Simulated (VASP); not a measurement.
These are MS2 meta-GGA, VASP's PBE PAW potentials (set 64) (plane waves; VASP 6.6.1) values and carry that method's errors.

A VASP calculation is set up with these files.

POSCAR:
```
Li2Se
1.0
  0.0000000000   2.9553913935   2.9553913935
  2.9553913935   0.0000000000   2.9553913935
  2.9553913935   2.9553913935   0.0000000000
Li Se
2 1
Cart
  1.4776956967   1.4776956967   1.4776956967
  4.4330870902   4.4330870902   4.4330870902
  0.0000000000   0.0000000000   0.0000000000
```

KPOINTS:
```
Regular mesh
0
gamma
  6 6 6
```

### INCAR
```
SYSTEM = Li2Se
PREC = Accurate
ENCUT = 520
EDIFF = 1E-6
NELM = 100
ALGO = Normal
LREAL = .FALSE.
LASPH = .TRUE.
ISMEAR = 0
SIGMA = 0.05
METAGGA = MS2
LMIXTAU = .TRUE.
LMAXMIX = 4
LWAVE = .FALSE.
LCHARG = .FALSE.
IBRION = 2
ISIF = 3
NSW = 60
EDIFFG = -0.02
```

POTCAR, in this order: Li_sv Se (PBE.64 set). Program: vasp_std.

Output of the run:

### OSZICAR
```
       N       E                     dE             d eps       ncg     rms          rms(c)
DAV:   1     0.286626317237E+02    0.28663E+02   -0.54754E+03   320   0.113E+03
DAV:   2    -0.149467839145E+02   -0.43609E+02   -0.42072E+02   422   0.187E+02
DAV:   3    -0.194772989152E+02   -0.45305E+01   -0.45228E+01   536   0.519E+01
DAV:   4    -0.196416548223E+02   -0.16436E+00   -0.16415E+00   452   0.954E+00
DAV:   5    -0.196441004914E+02   -0.24457E-02   -0.24456E-02   484   0.124E+00    0.451E+00
DAV:   6    -0.135945815684E+02    0.60495E+01   -0.19876E+00   320   0.199E+01    0.170E+00
DAV:   7    -0.141732021785E+02   -0.57862E+00   -0.10948E+00   324   0.120E+01    0.117E+00
DAV:   8    -0.138388876723E+02    0.33431E+00   -0.73926E-01   320   0.878E+00    0.682E-01
DAV:   9    -0.137621745746E+02    0.76713E-01   -0.43652E-02   530   0.232E+00    0.769E-01
DAV:  10    -0.138874862789E+02   -0.12531E+00   -0.57368E-02   322   0.426E+00    0.732E-01
DAV:  11    -0.139451469909E+02   -0.57661E-01   -0.43474E-02   320   0.335E+00    0.730E-01
DAV:  12    -0.139227315327E+02    0.22415E-01   -0.82899E-02   320   0.458E+00    0.817E-01
DAV:  13    -0.139460789524E+02   -0.23347E-01   -0.39492E-02   324   0.333E+00    0.896E-01
DAV:  14    -0.139603756170E+02   -0.14297E-01   -0.10983E-02   326   0.176E+00    0.758E-01
DAV:  15    -0.139496597798E+02    0.10716E-01   -0.10798E-02   326   0.152E+00    0.588E-01
DAV:  16    -0.139530749526E+02   -0.34152E-02   -0.23620E-03   478   0.550E-01    0.495E-01
DAV:  17    -0.139563958394E+02   -0.33209E-02   -0.37852E-03   324   0.101E+00    0.340E-01
DAV:  18    -0.139560570540E+02    0.33879E-03   -0.72599E-04   324   0.364E-01    0.292E-01
DAV:  19    -0.139576916774E+02   -0.16346E-02   -0.47802E-04   328   0.340E-01    0.230E-01
DAV:  20    -0.139598720350E+02   -0.21804E-02   -0.10689E-03   348   0.448E-01    0.140E-01
DAV:  21    -0.139602689116E+02   -0.39688E-03   -0.11584E-04   436   0.139E-01    0.130E-01
DAV:  22    -0.139606215571E+02   -0.35265E-03   -0.15876E-04   454   0.129E-01    0.117E-01
DAV:  23    -0.139623505705E+02   -0.17290E-02   -0.29271E-03   392   0.662E-01    0.588E-02
DAV:  24    -0.139623000195E+02    0.50551E-04   -0.97489E-05   504   0.120E-01    0.553E-02
DAV:  25    -0.139622805950E+02    0.19424E-04   -0.10934E-04   402   0.112E-01    0.576E-02
DAV:  26    -0.139624467047E+02   -0.16611E-03   -0.24166E-04   388   0.192E-01    0.376E-02
DAV:  27    -0.139623560701E+02    0.90635E-04   -0.10773E-04   450   0.128E-01    0.159E-02
DAV:  28    -0.139622760936E+02    0.79976E-04   -0.84369E-06   360   0.348E-02    0.102E-02
DAV:  29    -0.139623376445E+02   -0.61551E-04   -0.47874E-06   326   0.356E-02    0.132E-02
DAV:  30    -0.139623166869E+02    0.20958E-04   -0.64491E-06   328   0.448E-02    0.427E-03
DAV:  31    -0.139623145428E+02    0.21441E-05   -0.14750E-06   344   0.185E-02    0.318E-03
DAV:  32    -0.139623091050E+02    0.54379E-05   -0.99253E-07   324   0.164E-02    0.273E-03
DAV:  33    -0.139623260874E+02   -0.16982E-04   -0.28916E-07   168   0.862E-03    0.165E-03
DAV:  34    -0.139623287977E+02   -0.27103E-05   -0.51960E-08   166   0.368E-03    0.908E-04
DAV:  35    -0.139623322792E+02   -0.34814E-05   -0.54896E-08   166   0.357E-03    0.431E-04
DAV:  36    -0.139623321879E+02    0.91253E-07   -0.94072E-09   166   0.151E-03
   1 F= -.13962332E+02 E0= -.13962332E+02  d E =-.139623E+02
```

**OUTCAR**
```
------------------------ aborting loop because EDIFF is reached ----------------------------------------
  FORCE on cell =-STRESS in cart. coord.  units (eV):
  Direction    XX          YY          ZZ          XY          YZ          ZX
  --------------------------------------------------------------------------------------
  Total        0.0368971      0.0368971      0.0368971      0.0000000     -0.0000000      0.0000000
  in kB        1.1450585      1.1450585      1.1450585      0.0000000     -0.0000000      0.0000000
  external PRESSURE =       1.1450585 kB  Pullay stress =       0.0000000 kB
  volume of cell :       51.63
      direct lattice vectors                 reciprocal lattice vectors
     0.000000000  2.955391393  2.955391393    -0.169182329  0.169182329  0.169182329
     2.955391393  0.000000000  2.955391393     0.169182329 -0.169182329  0.169182329
     2.955391393  2.955391393  0.000000000     0.169182329  0.169182329 -0.169182329
 POSITION                                       TOTAL-FORCE (eV/Angst)
 -----------------------------------------------------------------------------------
      1.47770      1.47770      1.47770         0.000000      0.000000      0.000000
      4.43309      4.43309      4.43309        -0.000000     -0.000000     -0.000000
      0.00000      0.00000      0.00000        -0.000000     -0.000000     -0.000000
 -----------------------------------------------------------------------------------
    total drift:                                0.000000     -0.000000      0.000000
  FREE ENERGIE OF THE ION-ELECTRON SYSTEM (eV)
  ---------------------------------------------------
  free  energy   TOTEN  =       -13.9623321879 eV

  energy  without entropy=      -13.9623321879  energy(sigma->0) =      -13.96233219

 reached required accuracy - stopping structural energy minimisation
```
(Selected blocks of OUTCAR.)

The compound is Li2Se in the antifluorite structure. It was relaxed first. The start is the result of an earlier pass.
